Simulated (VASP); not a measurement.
All values below come from HSE06 screened hybrid, VASP's PBE PAW potentials (set 64) (plane waves; VASP).

A VASP calculation is set up with these files.

POSCAR:
```
Ga32As31Ge
11.522210
  1.0000000366   0.0000000000   0.0000000000
  0.0000000000   1.0000000366   0.0000000000
  0.0000000000   0.0000000000   1.0000000366
Ga As Ge
32 31 1
Cart
  0.5002178740   0.9998285767   0.0007034975
  0.7496761366   0.2502140715   0.0010690147
  0.7500093032   0.0006656211   0.2502583635
  0.0000179018   0.9998040129   0.0004129141
  0.2503952626   0.2497608874   0.0008216455
  0.5003037557   0.4995913400   0.0011671986
  0.7498994195   0.7497105426   0.0005467891
  0.2499283458   0.9996322059   0.2504567381
  0.5023477516   0.2514823220   0.2531059148
  0.7480318229   0.4974967716   0.2527595751
  0.4999856917   0.0004468395   0.5002615466
  0.7477484538   0.2519268548   0.4983577326
  0.7501435851   0.9995263186   0.7506279927
  0.0000417314   0.4994756127   0.0005278959
  0.2501500937   0.7496236606   0.0004207151
  0.9992278630   0.2501585104   0.2503805889
  0.2509389082   0.4997710906   0.2503877778
  0.5003429023   0.7490471627   0.2505659025
  0.0000205522   0.9996420687   0.5003546041
  0.2505708041   0.2500407878   0.5001359769
  0.5022262090   0.4972020272   0.4987453775
  0.7496551562   0.7489997088   0.4999149231
  0.2501646181   0.9997621639   0.7503269724
  0.5000009017   0.2499575449   0.7497614211
  0.7500044930   0.5000182877   0.7496256619
  0.0001667751   0.7498053290   0.2505289907
  0.9992975611   0.4998732951   0.5000399065
  0.2501288977   0.7497241338   0.5002259119
  0.0001246154   0.2496829340   0.7507311110
  0.2496447438   0.4995665315   0.7508195735
  0.5002786284   0.7498867994   0.7507888962
  0.0000119031   0.7496848856   0.7502358564
  0.6244584541   0.1250450726   0.1249353229
  0.8750499651   0.3755941315   0.1247989905
  0.8749227130   0.1251568000   0.3754638771
  0.1248611278   0.1251190235   0.1251417443
  0.3750851403   0.3745734328   0.1251303877
  0.6254062015   0.6251995769   0.1249042820
  0.8749496411   0.8750750401   0.1250726519
  0.3746354893   0.1248335071   0.3745281325
  0.8751613822   0.6253763591   0.3744188295
  0.6253814486   0.1249501717   0.6251701071
  0.8750298942   0.3746545195   0.6250808313
  0.8747371822   0.1251777898   0.8752156627
  0.1250305646   0.6249787837   0.1250678690
  0.3750133385   0.8749088924   0.1251426701
  0.1249482171   0.3751819318   0.3749141918
  0.3749681239   0.6251225466   0.3754986982
  0.6249481299   0.8752146887   0.3749379203
  0.1248962774   0.1251142019   0.6249506612
  0.3744954702   0.3755732870   0.6253815304
  0.6243559290   0.6253273900   0.6252236755
  0.8747492718   0.8749100209   0.6248476063
  0.3750347067   0.1250377214   0.8751454647
  0.6249441298   0.3751737628   0.8749435400
  0.8749822457   0.6250516882   0.8751119502
  0.1249240425   0.8750827406   0.3749443122
  0.1249466591   0.6249788432   0.6249533030
  0.3750364711   0.8749461704   0.6250457780
  0.1249367068   0.3749357631   0.8753141813
  0.3750193790   0.6248966770   0.8751756657
  0.6249155088   0.8751693708   0.8752239946
  0.1249526359   0.8750276247   0.8749886623
  0.6247369887   0.3757538148   0.3745435448
```

**INCAR**
```
LASPH = T   # aspherical one-centre terms
NELECT = 254.0
AEXX = 0.25
PREC = Normal
ALGO = Normal   # blocked Davidson
HFSCREEN = 0.2   # 1/Angstrom
SYSTEM = Ga32As31Ge
NELM = 50   # most electronic steps
ISMEAR = 0   # Gaussian
SIGMA = 0.05
PRECFOCK = Fast
ISYM = 0
LREAL = Auto
LCHARG = F
EDIFF = 1E-5   # SCF stop (eV)
LMAXMIX = 4   # l cut-off of mixed one-centre charges
ISIF = 0
LHFCALC = T
NELMIN = 4
GGA = PE
LWAVE = F
ENCUT = 400   # plane-wave cut-off (eV)
```

File KPOINTS:
```
Automatic mesh
0
G
  1 1 1
```

POTCAR, in this order: Ga As Ge (PBE.64 set). Program: vasp_gam. Read from the step before: WAVECAR.

Problem. What will the output report for the largest plane-wave count and the FFT grid (NGX, NGY, NGZ)?

Solution. 
* **largest plane-wave count**: 13913
* **FFT grid (NGX, NGY, NGZ)**: 56 × 56 × 56

The cell is a supercell with a defect, built from GaAs (zinc blende): Ge_As, charge +1. The cell's shape comes from a PBE relaxation. The run is not spin-polarised, so no state with unpaired spins was tried.
